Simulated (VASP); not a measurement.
# A VASP study of BaZrO3 (LDA): structure first, properties next, part 3 of 6

What structure does BaZrO3 take at this level, and what are its properties? The start is a cell from a database of measured crystal structures.

VASP 6.6.1, plane waves and PAW; the level of theory is named at each step.

So far, gap on the k-mesh (eV): step 2 (relaxing cell and atoms (LDA)) 3.22; step 6 (total and projected DOS (LDA)) 3.17.

### 7. Vibrations at Γ (LDA)

Level of this step: LDA; plane waves and PAW (Ba_sv, Zr_sv, O) (VASP).

Zone-centre modes test whether the atoms sit at a minimum within this cell. IBRION = 8 takes the force constants from linear response, which needs tightly converged orbitals.

File INCAR:

```
SYSTEM = BaZrO3
PREC = Accurate
ENCUT = 520
EDIFF = 1E-08
NELM = 100
ISMEAR = -1
SIGMA = 0.05
LREAL = .FALSE.
ALGO = Normal
GGA = CA
NBANDS = 26
LORBIT = 11
LWAVE = .FALSE.
LCHARG = .FALSE.
KPAR = 2
IBRION = 8
LEPSILON = .TRUE.
ISIF = 2
```

File POSCAR:

```
BaZrO3
1.0
    4.1594782607      0.0000000000      0.0000000000
    0.0000000000      4.1594782607      0.0000000000
    0.0000000000      0.0000000000      4.1594782607
Ba Zr O
1 1 3
Direct
    0.0000000000      0.0000000000      0.0000000000
    0.5000000000      0.5000000000      0.5000000000
    0.5000000000      0.5000000000      0.0000000000
    0.5000000000      0.0000000000      0.5000000000
    0.0000000000      0.5000000000      0.5000000000
```

File KPOINTS:

```
Automatic mesh
0
Gamma
5 5 5
0 0 0
```

PAW data sets: Ba_sv, Zr_sv and O (LDA family, release 64).

Run with:

```
$ mpirun -np 2 vasp_std
```

Log:

```text
[... set-up lines as in an earlier step ...]
 entering main loop
       N       E                     dE             d eps       ncg     rms          rms(c)
[... 13 cycles as in an earlier step ...]
DAV:  14    -0.457398992494E+02   -0.16935E-07   -0.71006E-07   664   0.659E-03    0.302E-03
DAV:  15    -0.457398992349E+02    0.14531E-07   -0.63713E-08   644   0.225E-03    0.677E-04
DAV:  16    -0.457398992338E+02    0.10737E-08   -0.11709E-08   498   0.846E-04
   1 F= -.45739899E+02 E0= -.45739899E+02  d E =-.414642E-10
 Linear response reoptimize wavefunctions to high precision
DAV:   1    -0.457398992339E+02   -0.86402E-10   -0.28789E-09   386   0.368E-04
DAV:   2    -0.457398992340E+02   -0.14825E-09   -0.30230E-10   302   0.100E-04
DAV:   3    -0.457398992340E+02    0.45929E-10   -0.10498E-10   302   0.478E-05
 Linear response G [H, r] |phi>, progress :
  Direction:   1
       N       E                     dE             d eps       ncg     rms
RMM:   1    -0.138421730780E+03   -0.13842E+03    0.11204E+03  1145   0.157E+02
RMM:   2    -0.134423311732E+03    0.39984E+01   -0.41112E+01   979   0.303E+01
RMM:   3    -0.135930621549E+03   -0.15073E+01   -0.87556E+00  1133   0.953E+00
RMM:   4    -0.136329206924E+03   -0.39859E+00   -0.13766E+00  1218   0.363E+00
RMM:   5    -0.136395625595E+03   -0.66419E-01   -0.23236E-01  1217   0.141E+00
RMM:   6    -0.136409870935E+03   -0.14245E-01   -0.11358E+00  1246   0.594E-01
RMM:   7    -0.136417985936E+03   -0.81150E-02   -0.15093E-01  1209   0.308E-01
RMM:   8    -0.136417970871E+03    0.15066E-04    0.29523E-01  1194   0.175E-01
RMM:   9    -0.136416812061E+03    0.11588E-02    0.22615E-01  1200   0.110E-01
RMM:  10    -0.136417169643E+03   -0.35758E-03    0.15051E-01  1173   0.736E-02
RMM:  11    -0.136416781670E+03    0.38797E-03    0.12668E-01  1132   0.503E-02
RMM:  12    -0.136417082183E+03   -0.30051E-03    0.76961E-02  1112   0.371E-02
RMM:  13    -0.136416808550E+03    0.27363E-03    0.75880E-02  1090   0.275E-02
RMM:  14    -0.136417029556E+03   -0.22101E-03    0.35440E-02  1074   0.220E-02
RMM:  15    -0.136416832093E+03    0.19746E-03    0.42458E-02  1035   0.178E-02
RMM:  16    -0.136416904478E+03   -0.72385E-04    0.18141E-02  1019   0.155E-02
RMM:  17    -0.136416785934E+03    0.11854E-03    0.23359E-02  1015   0.138E-02
RMM:  18    -0.136416819319E+03   -0.33385E-04    0.11879E-02   994   0.128E-02
RMM:  19    -0.136416758087E+03    0.61232E-04    0.11975E-02   977   0.121E-02
RMM:  20    -0.136416810358E+03   -0.52271E-04    0.69172E-03   951   0.117E-02
RMM:  21    -0.136416764817E+03    0.45542E-04    0.74192E-03   932   0.114E-02
RMM:  22    -0.136416783074E+03   -0.18258E-04    0.50824E-03   926   0.113E-02
 Linear response G [H, r] |phi>, progress :
  Direction:   2
       N       E                     dE             d eps       ncg     rms
RMM:   1    -0.154651479306E+03   -0.15465E+03    0.10032E+03  1152   0.159E+02
RMM:   2    -0.151379284553E+03    0.32722E+01   -0.58702E+01   964   0.327E+01
RMM:   3    -0.153245932297E+03   -0.18666E+01   -0.12802E+01  1171   0.108E+01
RMM:   4    -0.153688366553E+03   -0.44243E+00   -0.20187E+00  1255   0.423E+00
RMM:   5    -0.153767347162E+03   -0.78981E-01   -0.40391E-01  1263   0.168E+00
RMM:   6    -0.153785633760E+03   -0.18287E-01   -0.15149E+00  1273   0.676E-01
RMM:   7    -0.153793687163E+03   -0.80534E-02   -0.20140E+00  1239   0.341E-01
RMM:   8    -0.153792128668E+03    0.15585E-02   -0.17025E+00  1218   0.187E-01
RMM:   9    -0.153792901595E+03   -0.77293E-03   -0.13597E+00  1224   0.113E-01
RMM:  10    -0.153792068101E+03    0.83349E-03   -0.99362E-01  1207   0.749E-02
RMM:  11    -0.153792586301E+03   -0.51820E-03   -0.71538E-01  1169   0.507E-02
RMM:  12    -0.153791935439E+03    0.65086E-03   -0.53322E-01  1143   0.380E-02
RMM:  13    -0.153792456816E+03   -0.52138E-03   -0.35890E-01  1120   0.284E-02
RMM:  14    -0.153791930033E+03    0.52678E-03   -0.25213E-01  1109   0.234E-02
RMM:  15    -0.153792307518E+03   -0.37749E-03   -0.16123E-01  1089   0.194E-02
RMM:  16    -0.153792084038E+03    0.22348E-03   -0.10729E-01  1059   0.173E-02
RMM:  17    -0.153792342455E+03   -0.25842E-03   -0.69535E-02  1045   0.155E-02
RMM:  18    -0.153792202441E+03    0.14001E-03   -0.46789E-02  1021   0.145E-02
RMM:  19    -0.153792374672E+03   -0.17223E-03   -0.32904E-02   994   0.137E-02
RMM:  20    -0.153792277884E+03    0.96788E-04   -0.22897E-02   984   0.133E-02
RMM:  21    -0.153792362023E+03   -0.84139E-04   -0.17156E-02   975   0.129E-02
RMM:  22    -0.153792322399E+03    0.39624E-04   -0.12460E-02   971   0.128E-02
 Linear response G [H, r] |phi>, progress :
  Direction:   3
       N       E                     dE             d eps       ncg     rms
RMM:   1    -0.165138247336E+03   -0.16514E+03    0.96637E+02  1107   0.156E+02
RMM:   2    -0.162326162735E+03    0.28121E+01   -0.68987E+01   903   0.307E+01
RMM:   3    -0.164997941772E+03   -0.26718E+01   -0.17274E+01  1094   0.967E+00
RMM:   4    -0.165420845829E+03   -0.42290E+00   -0.21103E+00  1154   0.353E+00
RMM:   5    -0.165498585073E+03   -0.77739E-01   -0.38331E-01  1179   0.135E+00
RMM:   6    -0.165515748817E+03   -0.17164E-01   -0.74827E-02  1198   0.552E-01
RMM:   7    -0.165518568327E+03   -0.28195E-02   -0.39945E-01  1141   0.269E-01
RMM:   8    -0.165519415268E+03   -0.84694E-03   -0.26365E-01  1121   0.153E-01
RMM:   9    -0.165519873652E+03   -0.45838E-03   -0.16998E-01  1117   0.960E-02
RMM:  10    -0.165520052339E+03   -0.17869E-03   -0.13415E-01  1087   0.664E-02
RMM:  11    -0.165520075128E+03   -0.22789E-04   -0.76139E-02  1062   0.478E-02
RMM:  12    -0.165520141929E+03   -0.66801E-04   -0.57355E-02  1042   0.378E-02
RMM:  13    -0.165520105092E+03    0.36837E-04   -0.31172E-02  1034   0.302E-02
RMM:  14    -0.165520132680E+03   -0.27588E-04   -0.21288E-02  1021   0.263E-02
RMM:  15    -0.165520119560E+03    0.13120E-04   -0.12088E-02  1008   0.230E-02
RMM:  16    -0.165520125732E+03   -0.61724E-05   -0.72061E-03   994   0.214E-02
RMM:  17    -0.165520123923E+03    0.18094E-05   -0.42925E-03   985   0.200E-02
RMM:  18    -0.165520124037E+03   -0.11463E-06   -0.25325E-03   978   0.194E-02
RMM:  19    -0.165520120924E+03    0.31128E-05   -0.14064E-03   955   0.187E-02
RMM:  20    -0.165520120190E+03    0.73490E-06   -0.80758E-04   950   0.184E-02
 Linear response to external field (no local field effect), progress :
  Direction:   1
       N       E                     dE             d eps       ncg     rms          rms(c)
RMM:   1    -0.542446841462E+00   -0.54245E+00   -0.19355E+00  1136   0.368E+00
RMM:   2    -0.558483761742E+00   -0.16037E-01   -0.51830E-02  1153   0.831E-01
[...]
RMM:   9    -0.706122181303E+00   -0.27258E-05   -0.10383E-05  2271   0.474E-03    0.255E-04
RMM:  10    -0.706124970741E+00   -0.27894E-05   -0.82408E-07  2273   0.301E-03    0.116E-04
RMM:  11    -0.706124704122E+00    0.26662E-06    0.34281E-06  2327   0.207E-03    0.151E-04
RMM:  12    -0.706124165850E+00    0.53827E-06   -0.28676E-07  2240   0.157E-03    0.210E-04
RMM:  13    -0.706123123298E+00    0.10426E-05    0.13627E-06  2225   0.127E-03    0.250E-04
RMM:  14    -0.706120336585E+00    0.27867E-05   -0.88766E-07  2090   0.122E-03    0.463E-04
RMM:  15    -0.706122463719E+00   -0.21271E-05    0.70347E-07  2033   0.993E-04    0.355E-04
RMM:  16    -0.706123180008E+00   -0.71629E-06   -0.77448E-07  2250   0.801E-04    0.352E-04
RMM:  17    -0.706118784765E+00    0.43952E-05    0.16791E-07  2173   0.846E-04    0.496E-04
RMM:  18    -0.706128728739E+00   -0.99440E-05   -0.39761E-07  2390   0.113E-03    0.127E-04
RMM:  19    -0.706130648934E+00   -0.19202E-05    0.44288E-07  2188   0.674E-04    0.591E-05
RMM:  20    -0.706132347204E+00   -0.16983E-05   -0.11720E-07  2217   0.589E-04    0.344E-05
RMM:  21    -0.706131957543E+00    0.38966E-06   -0.33468E-07  2104   0.526E-04    0.257E-05
RMM:  22    -0.706132455790E+00   -0.49825E-06   -0.28922E-07  2235   0.485E-04    0.165E-05
RMM:  23    -0.706132702971E+00   -0.24718E-06   -0.22031E-07  2304   0.457E-04    0.107E-05
RMM:  24    -0.706133009023E+00   -0.30605E-06    0.13675E-07  2294   0.438E-04    0.747E-06
RMM:  25    -0.706133271108E+00   -0.26208E-06    0.15669E-07  2314   0.422E-04    0.452E-06
RMM:  26    -0.706133333507E+00   -0.62399E-07   -0.89750E-08  2359   0.406E-04    0.295E-06
RMM:  27    -0.706133366561E+00   -0.33054E-07   -0.14192E-07  2366   0.395E-04    0.356E-06
RMM:  28    -0.706133381375E+00   -0.14814E-07    0.29885E-07  2227   0.385E-04    0.478E-06
RMM:  29    -0.706133340026E+00    0.41348E-07    0.30058E-07  2244   0.377E-04    0.682E-06
RMM:  30    -0.706133400013E+00   -0.59987E-07    0.21570E-07  2204   0.370E-04    0.793E-06
RMM:  31    -0.706133358661E+00    0.41352E-07    0.59103E-07  2087   0.363E-04    0.962E-06
RMM:  32    -0.706133332676E+00    0.25985E-07    0.42968E-07  2310   0.359E-04    0.123E-05
RMM:  33    -0.706133286374E+00    0.46302E-07    0.36797E-07  2255   0.354E-04    0.143E-05
RMM:  34    -0.706133301900E+00   -0.15526E-07    0.81654E-07  2191   0.350E-04    0.166E-05
RMM:  35    -0.706133295684E+00    0.62161E-08    0.62315E-07  2023   0.346E-04    0.174E-05
RMM:  36    -0.706133275883E+00    0.19801E-07    0.51561E-07  2221   0.343E-04    0.198E-05
RMM:  37    -0.706133251505E+00    0.24378E-07    0.31007E-07  2011   0.340E-04    0.204E-05
RMM:  38    -0.706133258894E+00   -0.73894E-08    0.76244E-07  2001   0.337E-04    0.209E-05
RMM:  39    -0.706133197196E+00    0.61698E-07    0.59184E-07  2159   0.335E-04    0.233E-05
 first order change of Fermi-energy  -0.74236E-02
 force on displaced ion       2 direction 1 :  -9.505   0.000   0.000
 Born effective charge ion    2 direction 1 :   6.129   0.000   0.000
 Linear response progress:
  Degree of freedom:   3/  4
       N       E                     dE             d eps       ncg     rms          rms(c)
RMM:   1    -0.370450271457E+00   -0.37045E+00    0.18498E-01  2850   0.264E+00
RMM:   2    -0.360087275661E+00    0.10363E-01   -0.11569E-02  2421   0.399E-01    0.117E-01
RMM:   3    -0.361293653398E+00   -0.12064E-02   -0.20105E-03  2493   0.151E-01    0.599E-02
RMM:   4    -0.362727265359E+00   -0.14336E-02   -0.76343E-04  2507   0.114E-01    0.153E-02
RMM:   5    -0.362756183053E+00   -0.28918E-04   -0.13901E-04  3017   0.347E-02    0.504E-03
RMM:   6    -0.362781128617E+00   -0.24946E-04   -0.18624E-05  3187   0.126E-02    0.169E-03
RMM:   7    -0.362782253540E+00   -0.11249E-05    0.62681E-06  3208   0.578E-03    0.854E-04
RMM:   8    -0.362780545780E+00    0.17078E-05    0.18923E-05  3291   0.329E-03    0.310E-04
RMM:   9    -0.362780303537E+00    0.24224E-06    0.21446E-06  3288   0.199E-03    0.233E-04
RMM:  10    -0.362781849310E+00   -0.15458E-05    0.64328E-06  3283   0.139E-03    0.689E-05
RMM:  11    -0.362782048665E+00   -0.19936E-06    0.50044E-06  3360   0.947E-04    0.443E-05
RMM:  12    -0.362782528070E+00   -0.47940E-06    0.43351E-06  3408   0.708E-04    0.295E-05
RMM:  13    -0.362782660144E+00   -0.13207E-06    0.30228E-06  3453   0.541E-04    0.205E-05
RMM:  14    -0.362782854403E+00   -0.19426E-06    0.23485E-06  3363   0.446E-04    0.523E-06
RMM:  15    -0.362782903566E+00   -0.49164E-07    0.17807E-06  3430   0.378E-04    0.118E-05
RMM:  16    -0.362782963049E+00   -0.59482E-07    0.10157E-06  3346   0.337E-04    0.152E-06
RMM:  17    -0.362783003712E+00   -0.40664E-07    0.11838E-06  3368   0.309E-04    0.772E-06
RMM:  18    -0.362783026977E+00   -0.23265E-07    0.85325E-07  3287   0.290E-04    0.152E-06
RMM:  19    -0.362783035274E+00   -0.82971E-08    0.70204E-07  3228   0.277E-04    0.497E-06
RMM:  20    -0.362783010026E+00    0.25249E-07    0.36853E-07  3076   0.267E-04    0.206E-06
RMM:  21    -0.362783066869E+00   -0.56843E-07    0.39760E-07  3248   0.261E-04    0.346E-06
RMM:  22    -0.362783099509E+00   -0.32640E-07    0.32120E-07  3078   0.255E-04    0.201E-06
RMM:  23    -0.362783059188E+00    0.40321E-07    0.39717E-07  3000   0.252E-04    0.343E-06
RMM:  24    -0.362783093724E+00   -0.34536E-07    0.16855E-07  3100   0.249E-04    0.105E-06
RMM:  25    -0.362783070399E+00    0.23325E-07    0.35771E-07  2997   0.247E-04    0.306E-06
RMM:  26    -0.362783054195E+00    0.16204E-07    0.99338E-08  2963   0.245E-04    0.122E-06
RMM:  27    -0.362783082890E+00   -0.28695E-07    0.28245E-07  3002   0.244E-04    0.237E-06
RMM:  28    -0.362783080628E+00    0.22626E-08    0.73516E-08  2894   0.244E-04    0.128E-06
 first order change of Fermi-energy  -0.16824E+00
 force on displaced ion       3 direction 1 :  -2.360   0.000   0.000
 Born effective charge ion    3 direction 1 :  -2.030   0.000   0.000
 Linear response progress:
  Degree of freedom:   4/  4
       N       E                     dE             d eps       ncg     rms          rms(c)
RMM:   1    -0.380243333047E+00   -0.38024E+00    0.18826E-01  1922   0.281E+00
RMM:   2    -0.367374566611E+00    0.12869E-01   -0.42052E-02  1745   0.598E-01    0.163E-01
RMM:   3    -0.368859117787E+00   -0.14846E-02   -0.47662E-03  1734   0.259E-01    0.918E-02
RMM:   4    -0.370617714009E+00   -0.17586E-02   -0.14052E-03  1793   0.156E-01    0.284E-02
RMM:   5    -0.370907827494E+00   -0.29011E-03   -0.36963E-04  1976   0.621E-02    0.972E-03
RMM:   6    -0.370960386315E+00   -0.52559E-04   -0.83998E-05  2103   0.234E-02    0.629E-03
RMM:   7    -0.370937588784E+00    0.22798E-04   -0.64474E-05  1949   0.119E-02    0.153E-03
RMM:   8    -0.370949689607E+00   -0.12101E-04   -0.64865E-05  2085   0.596E-03    0.484E-04
RMM:   9    -0.370954428590E+00   -0.47390E-05   -0.41650E-05  2142   0.312E-03    0.384E-04
RMM:  10    -0.370956243719E+00   -0.18151E-05   -0.34795E-05  2181   0.185E-03    0.141E-04
RMM:  11    -0.370956845630E+00   -0.60191E-06   -0.16580E-05  2181   0.119E-03    0.494E-05
RMM:  12    -0.370956455162E+00    0.39047E-06   -0.15365E-05  2203   0.813E-04    0.782E-05
RMM:  13    -0.370956472076E+00   -0.16915E-07   -0.92570E-06  2258   0.593E-04    0.714E-05
RMM:  14    -0.370956496116E+00   -0.24040E-07   -0.82022E-06  2265   0.472E-04    0.102E-04
RMM:  15    -0.370956634947E+00   -0.13883E-06   -0.45894E-06  2137   0.393E-04    0.828E-05
RMM:  16    -0.370956559841E+00    0.75106E-07   -0.42031E-06  2192   0.340E-04    0.108E-04
RMM:  17    -0.370956649270E+00   -0.89429E-07   -0.28113E-06  2215   0.293E-04    0.110E-04
RMM:  18    -0.370956680314E+00   -0.31044E-07   -0.23389E-06  2236   0.268E-04    0.121E-04
RMM:  19    -0.370956652709E+00    0.27605E-07   -0.16956E-06  2154   0.242E-04    0.121E-04
 first order change of Fermi-energy   0.36054E-02
 force on displaced ion       3 direction 3 :   0.000   0.000 -13.861
 Born effective charge ion    3 direction 3 :   0.000   0.000  -4.840
 Born effective charges drift removed
 Linear response finished
```

It took 7.9 min on 2 MPI ranks of AMD EPYC 7R43, shared host; peak memory 0.57 GiB.

[end of part 3 of 6]

[Lines on the potential files, build, host, timing and source positions are cut from VASP's logs without a mark.]

[Logs are printed without paths, hosts, clocks, repeated set-up lines and the standing remarks that a program may print on its own settings, such as how far it seeks lower states.]

[Hosts, paths, dates, database ids (printed as entryN), source tags and the programs' standing remarks are cut or masked in the printed files.]

[A measured line is paired with the nearest computed mode of its activity, which favours agreement.]

[In band tables of VASP the shares of atoms and orbitals are scaled to a sum of 1 inside the atoms' spheres.]
